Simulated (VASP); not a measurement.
# Ti7Cu5Ni4Ag4 in VASP: a series of runs, part 2 of 2

VASP 6.6.1. Earlier steps stand in the parts before.

### 3 Single point, PBE

INCAR

```
  PREC = Accurate
  ENCUT = 520
  EDIFF = 1E-6
  ISMEAR = -1
  SIGMA = 0.2016
  LREAL = Auto
  LASPH = True
  NELM = 60
  ALGO = Normal
  ISIF = 2
  LWAVE = False
  LCHARG = False
  GGA = PE
  NBANDS = 128
  ISYM = 0
```

KPOINTS

```
Automatic mesh
0
Gamma
  1 1 1
  0.25 0.25 0.25
```

POSCAR

```
Ti7Cu5Ni4Ag4
1.0
    6.7185500000      0.1110650000      0.1315620000
    0.1110650000      6.6664200000      0.2049450000
    0.1315620000      0.2049450000      6.4951710000
Ti Cu Ni Ag
7 5 4 4
Direct
    0.6102876559      0.1560892859     -0.0376946786
    0.9712158387      0.8968621192      0.9000382738
    0.2945587616      0.8703566139      0.1371982391
    0.0372270742      0.6775947541      0.1872119571
    0.2492264744      0.6244011928      0.7924275380
    0.2624235933      0.1039644996      0.8217809851
    0.8528258179      0.1518485483      0.5971636357
    0.5992221605      0.9189009536      0.6819082944
    0.7237951736      0.4073682035      0.3580333732
    0.3944657545      0.1033127184      0.4060342478
    0.5271719210      0.3712771976      0.6801674355
    0.0151503011      0.1776543651      0.1531275192
    0.9169447765      0.4207058493      0.8498652847
    0.4227380737      0.6505506302      0.4667587096
    0.8561505452      0.6451449115      0.5919622283
    0.0734744380      0.9169517378      0.4992176314
    0.6622457549      0.6507856939      0.9861226671
    0.7490178623      0.9074991874      0.2879679828
    0.3727649548      0.4069064020      0.1193046133
    0.1364487592      0.3753779332      0.4961982830
```

Potentials or basis: VASP PAW PBE potentials, release 64 (Ti_sv, Cu, Ni, Ag).

Run with:

```bash
> cat potpaw_PBE.64/Ti_sv/POTCAR potpaw_PBE.64/Cu/POTCAR potpaw_PBE.64/Ni/POTCAR potpaw_PBE.64/Ag/POTCAR > POTCAR
> mpirun -np 1 vasp_std > vasp.out
```

OUTCAR:

```text
PREC = Accurate
   ENCUT = 520
   EDIFF = 1E-6
   ISMEAR = -1
   LREAL = Auto
   LASPH = True
   NELM = 60
   ISIF = 2
   GGA = PE
   ISYM = 0

 ion  position               nearest neighbor table
   1  0.610  0.156  0.962-  11 2.33   8 2.49  19 2.51   6 2.59  18 2.78  13 2.80   7 2.83
   2  0.971  0.897  0.900-   4 2.35   6 2.45  12 2.60   7 2.65  16 2.66   5 2.67   3 2.71  17 2.71
                            15 2.84  18 2.88
   3  0.295  0.870  0.137-   4 2.19   6 2.51  10 2.53  14 2.67   2 2.71  12 2.74  16 2.76   5 2.89
                            17 2.99  19 3.13
   4  0.037  0.678  0.187-   3 2.19   2 2.35  18 2.52  16 2.68  20 2.84  15 2.85  19 2.88  17 2.90
                             5 2.92
   5  0.249  0.624  0.792-  14 2.37  11 2.59  19 2.64  13 2.65   2 2.67  20 2.76   3 2.89  16 2.90
                             4 2.92  15 2.99  17 3.11
   6  0.262  0.104  0.822-   2 2.45   3 2.51   1 2.59  11 2.66   8 2.69  12 2.73  10 2.81  20 2.83
                            16 2.87  19 3.01
   7  0.853  0.152  0.597-  16 2.23   8 2.37   9 2.40  20 2.50  13 2.56  11 2.65   2 2.65  18 2.79
                             1 2.83
   8  0.599  0.919  0.682-   7 2.37   1 2.49  10 2.54  15 2.55  17 2.62  14 2.68   6 2.69  18 2.72
[... 11 lines left out ...]
  14  0.423  0.651  0.467-  11 2.36   5 2.37   9 2.65   3 2.67   8 2.68  20 2.70  19 2.90  16 2.90
                            18 2.98  15 3.05
  15  0.856  0.645  0.592-  13 2.22  16 2.40   9 2.47   8 2.55  20 2.64  18 2.66  17 2.83   2 2.84
                             4 2.85  11 2.93   5 2.99  14 3.05
  16  0.073  0.917  0.499-   7 2.23  15 2.40  10 2.56  18 2.63   2 2.66   4 2.68   3 2.76  12 2.79
                             6 2.87   5 2.90  14 2.90  20 3.10
  17  0.662  0.651  0.986-  13 2.44   8 2.62  19 2.66   2 2.71  18 2.78  15 2.83   9 2.86   4 2.90
                             3 2.99  11 3.00   5 3.11
  18  0.749  0.907  0.288-   4 2.52  16 2.63  15 2.66  12 2.67   8 2.72  17 2.78   1 2.78  10 2.78
                             7 2.79   2 2.88  14 2.98
  19  0.373  0.407  0.119-   1 2.51   5 2.64  17 2.66  10 2.67  20 2.87   9 2.88   4 2.88  12 2.89
                            14 2.90   6 3.01  11 3.02   3 3.13
  20  0.136  0.375  0.496-   7 2.50  10 2.55  15 2.64  14 2.70  13 2.71   5 2.76  12 2.82   6 2.83
                             4 2.84  19 2.87  11 2.93   9 2.95  16 3.10

IMPORTANT INFORMATION: All symmetrisations will be switched off!
NOSYMM: (Re-)initialisation of all symmetry stuff for point group C_1.

----------------------------------------------------------------------------------------

                                     Primitive cell

  volume of cell :     290.4384

  direct lattice vectors                    reciprocal lattice vectors
     6.718550000  0.111065000  0.131562000     0.148938762 -0.002390948 -0.002941365
     0.111065000  6.666420000  0.204945000    -0.002390948  0.150189586 -0.004690569
     0.131562000  0.204945000  6.495171000    -0.002941365 -0.004690569  0.154168117

  length of vectors
     6.720755768  6.670494247  6.499735174     0.148986990  0.150281835  0.154267499

  position of ions in fractional coordinates (direct lattice)
     0.610287656  0.156089286  0.962305321
     0.971215839  0.896862119  0.900038274
     0.294558762  0.870356614  0.137198239
     0.037227074  0.677594754  0.187211957
     0.249226474  0.624401193  0.792427538
     0.262423593  0.103964500  0.821780985
[... 12 lines left out ...]
     0.372764955  0.406906402  0.119304613
     0.136448759  0.375377933  0.496198283

  ion indices of the primitive-cell ions
   primitive index   ion index
                 1           1
                 2           2
                 3           3
                 4           4
                 5           5
                 6           6
[... 46 lines left out ...]
   total plane-waves  NPLWV = 120000
   dimension x,y,z NGX =    50 NGY =   50 NGZ =   48
   dimension x,y,z NGXF=   100 NGYF=  100 NGZF=   96
   ions per type =               7   5   4   4
   NGX,Y,Z   is equivalent  to a cutoff of  12.37, 12.46, 12.28 a.u.
   NGXF,Y,Z  is equivalent  to a cutoff of  24.74, 24.92, 24.55 a.u.
 SYSTEM =  unknown system
   PREC   = accura    normal or accurate (medium, high low for compatibility)
   ISTART =      0    job   : 0-new  1-cont  2-samecut
   ICHARG =      2    charge: 1-file 2-atom 10-const
   ISPIN  =      1    spin polarized calculation?
   LNONCOLLINEAR =      F non collinear calculations
   LSORBIT =      F    spin-orbit coupling
   LASPH  =      T    aspherical Exc in radial PAW
   ENCUT  =  520.0 eV  38.22 Ry    6.18 a.u.  12.50 12.40 12.09*2*pi/ulx,y,z
   NELM   =     60;   NELMIN=  2; NELMDL= -5     # of ELM steps
   EDIFF  = 0.1E-05   stopping-criterion for ELM
   LREAL  =      T    real-space projection
   EDIFFG = 0.1E-04   stopping-criterion for IOM
   NSW    =      0    number of steps for IOM
   IBRION =     -1    ionic relax: 0-MD 1-quasi-New 2-CG
   NFREE  =      0    steps in history (QN), initial steepest desc. (CG)
   ISIF   =      2    stress and relaxation
   ISYM   =      0    0-nonsym 1-usesym 2-fastsym
   POTIM  = 0.5000    time-step for ionic-motion
   TEBEG  =    0.0;   TEEND  =   0.0 temperature during run
   PSTRESS=    0.0 pullay stress
   NELECT =     223.0000    total number of electrons
   NUPDOWN=      -1.0000    fix difference up-down
   EMIN   =  10.00;   EMAX   =-10.00  energy-range for DOS
   EFERMI =   0.00;   METHOD = LEGACY
   ISMEAR =    -1;   SIGMA  =   0.20  broadening in eV -4-tet -1-fermi 0-gaus
   EFERMI_NEDOS =   21; number of points for ismear=-14 and -15
   IALGO  =     38    algorithm
   IMIX   =      4    mixing-type and parameters
     AMIX     =   0.40;   BMIX     =  1.00
     AMIX_MAG =   1.60;   BMIX_MAG =  1.00
  volume/ion in A,a.u.               =      14.52        98.00
  Fermi-wavevector in a.u.,A,eV,Ry     =   1.499081  2.832852 30.575610  2.247244
  Thomas-Fermi vector in A             =   2.610757
   LORBIT       =      0    0 simple, 1 ext, 2 COOP (PROOUT), +10 PAW based schemes
   GGA     = PE    functional components
   LHFCALC =     F    Hartree Fock is set to
   AEXX    =    0.0000 exact exchange contribution
   IVDW    =     0    specifies the selected vdW correction
   LEPSILON=     F    determine dielectric tensor
   LRPA    =     F    only Hartree local field effects (RPA)
 non-spin polarized calculation
  energy-cutoff  :      520.00
  volume of cell :      290.44
 maximum number of plane-waves:      7823
 NGX is ok and might be reduce to    50
   NGX = 25   NGY = 25   NGZ = 25

 number of electron     223.0000020 magnetization

 Free energy of the ion-electron system (eV)
  ---------------------------------------------------
  ext. energy  EPLUGINS =         0.00000000
  ---------------------------------------------------
  free energy    TOTEN  =      -103.45256654 eV

  energy without entropy =     -101.09900591  energy(sigma->0) =     -102.27578623

 E-fermi :   8.4937     XC(G=0): -12.1652

 val. band max:        8.3317754587   @ k =   0.2500   0.2500   0.2500
 cond. band min:       8.5138725451   @ k =   0.2500   0.2500   0.2500
 fundamental gap:      0.1820970864
 Fermi energy:         8.4937336101

 k-point     1 :       0.2500    0.2500    0.2500
  band No.  band energies     occupation
      1     -48.5671      2.00000
      2     -48.4851      2.00000
      3     -48.4301      2.00000
      4     -48.1624      2.00000
      5     -48.0819      2.00000
      6     -47.7539      2.00000
[... 115 lines left out ...]
    122       9.6695      0.00585
    123       9.7916      0.00319
 [bands above 123 left out]

------------------------ aborting loop because EDIFF is reached ----------------------------------------

  FORCE on cell =-STRESS in cart. coord.  units (eV):
  Direction    XX          YY          ZZ          XY          YZ          ZX
  --------------------------------------------------------------------------------------
  -------------------------------------------------------------------------------------
  Total       12.4408352     12.6754442     14.4782015     -1.2762753     -5.1172410     -2.2808003
  in kB       68.6287497     69.9229494     79.8676982     -7.0404583    -28.2288002    -12.5818299
  external PRESSURE =      72.8064658 kB  Pullay stress =       0.0000000 kB

 VOLUME and BASIS-vectors are now :
 -----------------------------------------------------------------------------
  energy-cutoff  :      520.00
  volume of cell :      290.44
      direct lattice vectors                 reciprocal lattice vectors
     6.718550000  0.111065000  0.131562000     0.148938762 -0.002390948 -0.002941365
     0.111065000  6.666420000  0.204945000    -0.002390948  0.150189586 -0.004690569
     0.131562000  0.204945000  6.495171000    -0.002941365 -0.004690569  0.154168117

 POSITION                                       TOTAL-FORCE (eV/Angst)
 -----------------------------------------------------------------------------------
      4.24419      1.30556      6.36262         1.840084     -0.828063      2.000748
      6.74318      6.27119      6.15749        -1.137797      0.212046     -1.027912
      2.09372      5.86300      1.10825         2.053972      0.895089      0.316814
      0.35000      4.55963      1.35974        -0.859837     -3.271289      1.549741
      1.84804      4.35260      5.30771        -0.462830      0.540583     -0.969265
      1.88277      0.89064      5.39344        -0.433381      1.221053     -1.565368
[... 12 lines left out ...]
      2.56533      2.77846      0.90734        -1.135819      0.177734      1.167438
      1.02371      2.61927      3.31778         0.781419      0.697049     -0.379454
 -----------------------------------------------------------------------------------
    total drift:                                0.017545      0.024542     -0.001491

  FREE ENERGIE OF THE ION-ELECTRON SYSTEM (eV)
  ---------------------------------------------------
  free  energy   TOTEN  =      -103.4525665437 eV

  energy  without entropy=     -101.0990059084  energy(sigma->0) =     -102.27578623
```

It took 2.8 min on 1 thread of Intel Xeon Platinum 8488C (Sapphire Rapids), shared host; peak memory 0.36 GiB.

What came out:

```yaml
Free_energy: -103.4526 eV
Pressure: 7.3 GPa
Largest_force: 3.721 eV/Å
Band_gap_on_the_k_mesh: zero (an odd number of electrons rules out a gap without spin polarisation)
```

Forces on the atoms (eV/Å):
```
Ti   1.840 -0.828  2.001
Ti  -1.138  0.212 -1.028
Ti   2.054  0.895  0.317
Ti  -0.860 -3.271  1.550
Ti  -0.463  0.541 -0.969
Ti  -0.433  1.221 -1.565
Ti  -0.407  0.439  0.255
Cu  -1.101 -1.398 -0.193
Cu  -0.328  0.556 -1.452
Cu   0.669 -0.088  0.441
Cu   0.160  0.231 -0.553
Cu  -0.050  0.323  0.452
Ni   1.067 -1.659  0.714
Ni   0.339  1.056 -0.756
Ni  -0.495  0.590 -0.269
Ni   1.923 -0.649 -0.208
Ag  -0.781  0.253  0.083
Ag  -1.641  0.702  0.395
Ag  -1.136  0.178  1.167
Ag   0.781  0.697 -0.379
```

Levels at points of the mesh, in eV from the Fermi level:
```csv
k point,band 107,band 108,band 109,band 110,band 111,band 112,band 113,band 114,band 115,band 116
"(0.25, 0.25, 0.25)",-0.58,-0.49,-0.34,-0.23,-0.16,0.02,0.13,0.25,0.35,0.42
```

Caveat: the k points lie up to 0.97 Å⁻¹ apart, too coarse for converged energies and pressures of a metal; the atoms stand as in a frame of molecular dynamics. Spin polarisation is off, so any magnetic state and its effect on volume and gap are missing.

### 4 Single point, PBE

INCAR

```
PREC = Accurate
ENCUT = 520
EDIFF = 1E-7
ISMEAR = -1
SIGMA = 0.2016
LREAL = Auto
LASPH = T
NELM = 60
ALGO = Normal
ISIF = 2
LWAVE = F
LCHARG = F
GGA = PE
NBANDS = 128
ISYM = 0
```

KPOINTS is that of step 3.

POSCAR

```
Ti7Cu5Ni4Ag4
1.0
    6.7185500000      0.1110650000      0.1315620000
    0.1110650000      6.6664200000      0.2049450000
    0.1315620000      0.2049450000      6.4951710000
Ti Cu Ni Ag
7 5 4 4
Direct
    0.6278462144      0.1381730341      0.0061615659
    0.9385784572      0.8798702896      0.8741803294
    0.3540672816      0.8522015816      0.1747046763
    0.0023346163      0.5960830733      0.2294644141
    0.2194312843      0.6655061832      0.7968144359
    0.2564882787      0.1263209934      0.8264379849
    0.8245213049      0.1996278902      0.5736133183
    0.5496157963      0.9217681261      0.7081726837
    0.6944128233      0.4642027062      0.3222515060
    0.4793621431      0.1547566266      0.4318376777
    0.4600551113      0.3513942613      0.7127143739
    0.0436420996      0.1726247876      0.1554004923
    0.9194725355      0.3926032782      0.8921292873
    0.4552579038      0.6596573887      0.4637369634
    0.9135125861      0.6378033512      0.5786806613
    0.0986435794      0.9383958569      0.5175449137
    0.6178640093      0.6551799104      0.9356972632
    0.7669259217      0.8784335432      0.3003802563
    0.3770823161      0.4306902243      0.1854030461
    0.1661126157      0.3296130514      0.5064122785
```

Run with:

```bash
> cat potpaw_PBE.64/Ti_sv/POTCAR potpaw_PBE.64/Cu/POTCAR potpaw_PBE.64/Ni/POTCAR potpaw_PBE.64/Ag/POTCAR > POTCAR
> mpirun -np 1 vasp_std > vasp.out
```

Wall time 3.5 min (1 thread of Intel Xeon Platinum 8488C (Sapphire Rapids), shared host); peak memory 0.35 GiB.

The run converged. Its results:

```yaml
Free_energy: -103.1310 eV
Pressure: 9.5 GPa
Largest_force: 4.433 eV/Å
Band_gap_on_the_k_mesh: zero (an odd number of electrons rules out a gap without spin polarisation)
```

Forces in eV/Å, atoms in the order of the input:
```
Ti   0.984  0.763  0.271
Ti  -0.145  0.729  0.581
Ti  -1.192  1.270  0.095
Ti   2.033 -0.201 -1.353
Ti   0.404 -0.690 -0.302
Ti  -2.478 -2.162  1.934
Ti  -0.475 -0.202  0.671
Cu  -0.023  0.586 -1.585
Cu   0.887 -1.009 -0.002
Cu   0.506 -1.846 -1.077
Cu   3.268  2.966  0.424
Cu  -0.206 -0.564  0.962
Ni   0.251 -0.010 -0.768
Ni  -0.651  1.122  1.619
Ni  -1.011 -0.715  1.050
Ni   0.802  0.104 -0.525
Ag   0.907 -2.073  0.664
Ag  -0.988  1.088  0.329
Ag  -1.539 -0.628 -2.873
Ag  -1.334  1.474 -0.116
```

Stress tensor (GPa, compression positive):
```
12.14 -1.46  0.49
-1.46  7.87 -5.28
 0.49 -5.28  8.40
```

Levels at points of the mesh, in eV from the Fermi level:
```tsv
k point	band 109	band 110	band 111	band 112	band 113	band 114
(0.25, 0.25, 0.25)	-0.36	-0.21	-0.03	0.02	0.11	0.16
```

Caveat: the k points lie up to 0.97 Å⁻¹ apart, too coarse for converged energies and pressures of a metal; the atoms stand as in a frame of molecular dynamics.

### 5 The runs side by side

```tsv
task	cell	smearing	gap on the mesh (eV)	pressure (GPa)	largest force (eV/Å)
molecular dynamics	as given, atomic positions A	fermi-dirac 0.05 eV	-	-	-
single point	as given, atomic positions B	fermi-dirac 0.2016 eV	none	7.3	3.72
single point	as given, atomic positions C	fermi-dirac 0.2016 eV	none	9.5	4.43
```

Alike in all rows: level PBE; potentials or basis VASP PAW PBE potentials, release 64 (Ti_sv, Cu, Ni, Ag); no spin polarisation; k mesh 1 × 1 × 1, shifted; cutoff (eV) 520.

Caveats: all runs use coarse meshes; the atoms stand as in a frame of molecular dynamics (at least some runs).

Absolute energies hang on the potentials; compare differences alone.

The gap in the log of VASP goes by the Fermi energy; the results here count the filled bands.